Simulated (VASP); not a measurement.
Method: PBE GGA, VASP's PBE PAW potentials (set 64) (plane waves; VASP).

A VASP calculation is set up with these files.

### KPOINTS
```
Automatic mesh
0
Gamma
9 9 5
0 0 0
```

**INCAR**
```
SYSTEM = TiS2
PREC = Accurate
ENCUT = 400
EDIFF = 1E-6
NELM = 100
ALGO = Normal
LREAL = .FALSE.
LASPH = .TRUE.
ISMEAR = 1
SIGMA = 0.1
GGA = PE
LMAXMIX = 4
LWAVE = .FALSE.
LCHARG = .FALSE.
ISIF = 2
AMIX = 0.05
BMIX = 0.0001
IMIX = 1
```

### POSCAR
```
TiS2
3.410
  0.5000000000  -0.8660255132   0.0000000000
  0.5000000000   0.8660255132   0.0000000000
  0.0000000000   0.0000000000   1.6715542522
Ti S
1 2
Cartesian
  0.0000000000   0.0000000000   0.0000000000
  0.5000000000   0.2886757484   0.4178885630
  0.5000000000  -0.2886757484   1.2536656891
```

POTCAR, in this order: Ti_sv S (PBE.64 set). Program: vasp_std.

The run wrote:

### OSZICAR
```
...
DAV:  12    -0.201480893660E+02    0.96491E-01   -0.68174E-02  2184   0.201E+00    0.793E+00
DAV:  13    -0.200837774110E+02    0.64312E-01   -0.41006E-02  2072   0.156E+00    0.741E+00
DAV:  14    -0.200393530855E+02    0.44424E-01   -0.25488E-02  2000   0.121E+00    0.694E+00
DAV:  15    -0.200079275005E+02    0.31426E-01   -0.16263E-02  1976   0.959E-01    0.651E+00
DAV:  16    -0.199852287316E+02    0.22699E-01   -0.10749E-02  1960   0.763E-01    0.612E+00
DAV:  17    -0.199685673403E+02    0.16661E-01   -0.74088E-03  1888   0.621E-01    0.576E+00
DAV:  18    -0.199562079146E+02    0.12359E-01   -0.53581E-03  1928   0.517E-01    0.543E+00
DAV:  19    -0.199469829683E+02    0.92249E-02   -0.39000E-03  1912   0.432E-01    0.511E+00
DAV:  20    -0.199400741536E+02    0.69088E-02   -0.28949E-03  1848   0.367E-01    0.482E+00
DAV:  21    -0.199348952214E+02    0.51789E-02   -0.21923E-03  1888   0.317E-01    0.455E+00
DAV:  22    -0.199310149076E+02    0.38803E-02   -0.16487E-03  1856   0.273E-01    0.430E+00
DAV:  23    -0.199281106645E+02    0.29042E-02   -0.12408E-03  1848   0.237E-01    0.406E+00
DAV:  24    -0.199259421142E+02    0.21686E-02   -0.94667E-04  1832   0.207E-01    0.383E+00
DAV:  25    -0.199243286278E+02    0.16135E-02   -0.71736E-04  1872   0.181E-01    0.362E+00
DAV:  26    -0.199231335177E+02    0.11951E-02   -0.54569E-04  1856   0.159E-01    0.342E+00
DAV:  27    -0.199222540685E+02    0.87945E-03   -0.41701E-04  1912   0.140E-01    0.323E+00
DAV:  28    -0.199216125658E+02    0.64150E-03   -0.31810E-04  1808   0.123E-01    0.305E+00
DAV:  29    -0.199211506740E+02    0.46189E-03   -0.24674E-04  1880   0.110E-01    0.288E+00
DAV:  30    -0.199208240341E+02    0.32664E-03   -0.18916E-04  1880   0.972E-02    0.272E+00
DAV:  31    -0.199205990475E+02    0.22499E-03   -0.14676E-04  1856   0.870E-02    0.258E+00
DAV:  32    -0.199204503791E+02    0.14867E-03   -0.11454E-04  1880   0.779E-02    0.243E+00
DAV:  33    -0.199203587747E+02    0.91604E-04   -0.89503E-05  1848   0.702E-02    0.230E+00
DAV:  34    -0.199203096708E+02    0.49104E-04   -0.70984E-05  1848   0.635E-02    0.218E+00
DAV:  35    -0.199202920196E+02    0.17651E-04   -0.56279E-05  1856   0.577E-02    0.206E+00
DAV:  36    -0.199202974087E+02   -0.53891E-05   -0.44974E-05  1856   0.527E-02    0.195E+00
DAV:  37    -0.199203194651E+02   -0.22056E-04   -0.36449E-05  1816   0.484E-02    0.184E+00
DAV:  38    -0.199203533703E+02   -0.33905E-04   -0.29663E-05  1832   0.446E-02    0.174E+00
DAV:  39    -0.199203954642E+02   -0.42094E-04   -0.24430E-05  1840   0.413E-02    0.164E+00
DAV:  40    -0.199204429674E+02   -0.47503E-04   -0.20175E-05  1824   0.384E-02    0.156E+00
DAV:  41    -0.199204937920E+02   -0.50825E-04   -0.16945E-05  1784   0.358E-02    0.147E+00
DAV:  42    -0.199205463767E+02   -0.52585E-04   -0.14323E-05  1872   0.335E-02    0.139E+00
DAV:  43    -0.199205995348E+02   -0.53158E-04   -0.12105E-05  1776   0.314E-02    0.132E+00
DAV:  44    -0.199206524019E+02   -0.52867E-04   -0.10441E-05  1800   0.295E-02    0.124E+00
DAV:  45    -0.199207043394E+02   -0.51938E-04   -0.89525E-06  1720   0.278E-02    0.118E+00
DAV:  46    -0.199207548878E+02   -0.50548E-04   -0.77967E-06  1728   0.262E-02    0.111E+00
DAV:  47    -0.199208037254E+02   -0.48838E-04   -0.67807E-06  1664   0.247E-02    0.105E+00
DAV:  48    -0.199208506316E+02   -0.46906E-04   -0.59577E-06  1680   0.233E-02    0.996E-01
DAV:  49    -0.199208954707E+02   -0.44839E-04   -0.52428E-06  1680   0.221E-02    0.942E-01
DAV:  50    -0.199209381594E+02   -0.42689E-04   -0.46281E-06  1624   0.210E-02    0.891E-01
DAV:  51    -0.199209786652E+02   -0.40506E-04   -0.40870E-06  1488   0.199E-02    0.843E-01
DAV:  52    -0.199210169979E+02   -0.38333E-04   -0.38198E-06  1552   0.190E-02    0.798E-01
DAV:  53    -0.199210531874E+02   -0.36189E-04   -0.33130E-06  1440   0.180E-02    0.755E-01
DAV:  54    -0.199210872795E+02   -0.34092E-04   -0.30526E-06  1432   0.173E-02    0.714E-01
DAV:  55    -0.199211193461E+02   -0.32067E-04   -0.27248E-06  1360   0.164E-02    0.675E-01
DAV:  56    -0.199211494584E+02   -0.30112E-04   -0.24771E-06  1320   0.157E-02    0.639E-01
DAV:  57    -0.199211776985E+02   -0.28240E-04   -0.22217E-06  1288   0.149E-02    0.605E-01
DAV:  58    -0.199212041474E+02   -0.26449E-04   -0.20083E-06  1248   0.142E-02    0.572E-01
DAV:  59    -0.199212288926E+02   -0.24745E-04   -0.18342E-06  1272   0.136E-02    0.541E-01
DAV:  60    -0.199212520231E+02   -0.23130E-04   -0.16701E-06  1280   0.130E-02    0.512E-01
DAV:  61    -0.199212736245E+02   -0.21601E-04   -0.15297E-06  1280   0.124E-02    0.485E-01
DAV:  62    -0.199212937804E+02   -0.20156E-04   -0.13740E-06  1224   0.118E-02    0.458E-01
DAV:  63    -0.199213125655E+02   -0.18785E-04   -0.11712E-06   848   0.113E-02    0.434E-01
DAV:  64    -0.199213300686E+02   -0.17503E-04   -0.13844E-06  1152   0.117E-02    0.410E-01
DAV:  65    -0.199213463718E+02   -0.16303E-04   -0.10078E-06   816   0.104E-02    0.389E-01
DAV:  66    -0.199213615374E+02   -0.15166E-04   -0.10850E-06   832   0.106E-02    0.368E-01
DAV:  67    -0.199213756520E+02   -0.14115E-04   -0.90762E-07   824   0.971E-03    0.348E-01
DAV:  68    -0.199213887729E+02   -0.13121E-04   -0.90259E-07   800   0.992E-03    0.329E-01
DAV:  69    -0.199214009604E+02   -0.12188E-04   -0.84972E-07   816   0.994E-03    0.312E-01
DAV:  70    -0.199214122889E+02   -0.11328E-04   -0.10308E-06   976   0.102E-02    0.295E-01
DAV:  71    -0.199214228146E+02   -0.10526E-04   -0.71578E-07   832   0.907E-03    0.279E-01
DAV:  72    -0.199214325866E+02   -0.97720E-05   -0.80026E-07   880   0.913E-03    0.264E-01
DAV:  73    -0.199214416614E+02   -0.90748E-05   -0.61776E-07   800   0.830E-03    0.250E-01
DAV:  74    -0.199214500793E+02   -0.84178E-05   -0.62032E-07   800   0.829E-03    0.237E-01
DAV:  75    -0.199214578896E+02   -0.78103E-05   -0.57089E-07   800   0.808E-03    0.224E-01
DAV:  76    -0.199214651334E+02   -0.72438E-05   -0.57215E-07   800   0.804E-03    0.212E-01
DAV:  77    -0.199214718525E+02   -0.67191E-05   -0.52260E-07   800   0.784E-03    0.201E-01
DAV:  78    -0.199214780820E+02   -0.62294E-05   -0.51713E-07   800   0.770E-03    0.190E-01
DAV:  79    -0.199214838597E+02   -0.57777E-05   -0.47172E-07   800   0.744E-03    0.180E-01
DAV:  80    -0.199214892148E+02   -0.53551E-05   -0.45175E-07   800   0.721E-03    0.170E-01
DAV:  81    -0.199214941811E+02   -0.49663E-05   -0.41290E-07   800   0.693E-03    0.161E-01
DAV:  82    -0.199214987841E+02   -0.46029E-05   -0.38785E-07   800   0.666E-03    0.153E-01
DAV:  83    -0.199215030511E+02   -0.42671E-05   -0.35502E-07   800   0.640E-03    0.144E-01
DAV:  84    -0.199215070054E+02   -0.39543E-05   -0.33002E-07   800   0.612E-03    0.137E-01
DAV:  85    -0.199215106717E+02   -0.36663E-05   -0.30269E-07   800   0.588E-03    0.129E-01
DAV:  86    -0.199215140689E+02   -0.33972E-05   -0.27977E-07   800   0.562E-03    0.123E-01
DAV:  87    -0.199215172179E+02   -0.31490E-05   -0.25707E-07   800   0.539E-03    0.116E-01
DAV:  88    -0.199215201359E+02   -0.29179E-05   -0.23682E-07   800   0.515E-03    0.110E-01
DAV:  89    -0.199215228411E+02   -0.27052E-05   -0.21781E-07   800   0.494E-03    0.104E-01
DAV:  90    -0.199215253470E+02   -0.25059E-05   -0.20022E-07   800   0.471E-03    0.986E-02
DAV:  91    -0.199215276707E+02   -0.23238E-05   -0.18417E-07   800   0.452E-03    0.933E-02
DAV:  92    -0.199215298243E+02   -0.21536E-05   -0.16905E-07   800   0.431E-03    0.884E-02
DAV:  93    -0.199215318203E+02   -0.19960E-05   -0.15544E-07   800   0.414E-03    0.837E-02
DAV:  94    -0.199215336710E+02   -0.18506E-05   -0.14256E-07   800   0.394E-03    0.793E-02
DAV:  95    -0.199215353873E+02   -0.17163E-05   -0.13098E-07   800   0.378E-03    0.751E-02
DAV:  96    -0.199215369777E+02   -0.15904E-05   -0.12009E-07   800   0.360E-03    0.711E-02
DAV:  97    -0.199215384531E+02   -0.14754E-05   -0.11024E-07   800   0.345E-03    0.673E-02
DAV:  98    -0.199215398205E+02   -0.13674E-05   -0.10111E-07   800   0.329E-03    0.638E-02
DAV:  99    -0.199215410886E+02   -0.12680E-05   -0.92736E-08   800   0.315E-03    0.604E-02
DAV: 100    -0.199215422664E+02   -0.11778E-05   -0.85128E-08   800   0.300E-03
   1 F= -.19921542E+02 E0= -.19921537E+02  d E =-.166926E-04
```

**OUTCAR**
```
------------------------ aborting loop EDIFF was not reached (unconverged)  ----------------------------
  FORCE on cell =-STRESS in cart. coord.  units (eV):
  Direction    XX          YY          ZZ          XY          YZ          ZX
  --------------------------------------------------------------------------------------
  Total       -0.0513999     -0.0513999      0.3075716      0.0000000      0.0000000      0.0000000
  in kB       -1.4346922     -1.4346926      8.5850439      0.0000000      0.0000000      0.0000000
  external PRESSURE =       1.9052197 kB  Pullay stress =       0.0000000 kB
  volume of cell :       57.40
      direct lattice vectors                 reciprocal lattice vectors
     1.705000000 -2.953147000  0.000000000     0.293255132 -0.169310908  0.000000000
     1.705000000  2.953147000  0.000000000     0.293255132  0.169310908  0.000000000
     0.000000000  0.000000000  5.700000000     0.000000000  0.000000000  0.175438596
  FREE ENERGIE OF THE ION-ELECTRON SYSTEM (eV)
  ---------------------------------------------------
  free  energy   TOTEN  =       -19.9215422664 eV

  energy  without entropy=      -19.9215255737  energy(sigma->0) =      -19.92153670
```
(Selected blocks of OUTCAR.)

**stdout**
```
...
DAV:  81    -0.199214941811E+02   -0.49663E-05   -0.41290E-07   800   0.693E-03    0.161E-01
DAV:  82    -0.199214987841E+02   -0.46029E-05   -0.38785E-07   800   0.666E-03    0.153E-01
DAV:  83    -0.199215030511E+02   -0.42671E-05   -0.35502E-07   800   0.640E-03    0.144E-01
DAV:  84    -0.199215070054E+02   -0.39543E-05   -0.33002E-07   800   0.612E-03    0.137E-01
DAV:  85    -0.199215106717E+02   -0.36663E-05   -0.30269E-07   800   0.588E-03    0.129E-01
DAV:  86    -0.199215140689E+02   -0.33972E-05   -0.27977E-07   800   0.562E-03    0.123E-01
DAV:  87    -0.199215172179E+02   -0.31490E-05   -0.25707E-07   800   0.539E-03    0.116E-01
DAV:  88    -0.199215201359E+02   -0.29179E-05   -0.23682E-07   800   0.515E-03    0.110E-01
DAV:  89    -0.199215228411E+02   -0.27052E-05   -0.21781E-07   800   0.494E-03    0.104E-01
DAV:  90    -0.199215253470E+02   -0.25059E-05   -0.20022E-07   800   0.471E-03    0.986E-02
DAV:  91    -0.199215276707E+02   -0.23238E-05   -0.18417E-07   800   0.452E-03    0.933E-02
DAV:  92    -0.199215298243E+02   -0.21536E-05   -0.16905E-07   800   0.431E-03    0.884E-02
DAV:  93    -0.199215318203E+02   -0.19960E-05   -0.15544E-07   800   0.414E-03    0.837E-02
DAV:  94    -0.199215336710E+02   -0.18506E-05   -0.14256E-07   800   0.394E-03    0.793E-02
DAV:  95    -0.199215353873E+02   -0.17163E-05   -0.13098E-07   800   0.378E-03    0.751E-02
DAV:  96    -0.199215369777E+02   -0.15904E-05   -0.12009E-07   800   0.360E-03    0.711E-02
DAV:  97    -0.199215384531E+02   -0.14754E-05   -0.11024E-07   800   0.345E-03    0.673E-02
DAV:  98    -0.199215398205E+02   -0.13674E-05   -0.10111E-07   800   0.329E-03    0.638E-02
DAV:  99    -0.199215410886E+02   -0.12680E-05   -0.92736E-08   800   0.315E-03    0.604E-02
DAV: 100    -0.199215422664E+02   -0.11778E-05   -0.85128E-08   800   0.300E-03

 -----------------------------------------------------------------------------
|                                                                             |
|           W    W    AA    RRRRR   N    N  II  N    N   GGGG   !!!           |
|           W    W   A  A   R    R  NN   N  II  NN   N  G    G  !!!           |
|           W    W  A    A  R    R  N N  N  II  N N  N  G       !!!           |
|           W WW W  AAAAAA  RRRRR   N  N N  II  N  N N  G  GGG   !            |
|           WW  WW  A    A  R   R   N   NN  II  N   NN  G    G                |
|           W    W  A    A  R    R  N    N  II  N    N   GGGG   !!!           |
|                                                                             |
|     The electronic self-consistency was not achieved in the given           |
|     number of steps (NELM). The forces and other quantities evaluated       |
|     might not be reliable so examine the results carefully. If you find     |
|     spurious results, we suggest increasing NELM, if you were close to      |
|     convergence or switching to a different ALGO or adjusting the           |
|     density mixing parameters otherwise.                                    |
|                                                                             |
 -----------------------------------------------------------------------------

   1 F= -.19921542E+02 E0= -.19921537E+02  d E =-.166926E-04
```

Convergence was not reached.

The compound is TiS2 in the 1T layered structure. The cell was not relaxed at this level. The run is one of a series of settings (AMIX = 0.05, BMIX = 0.0001, IMIX = 1 against the base run), some of them coarse on purpose.
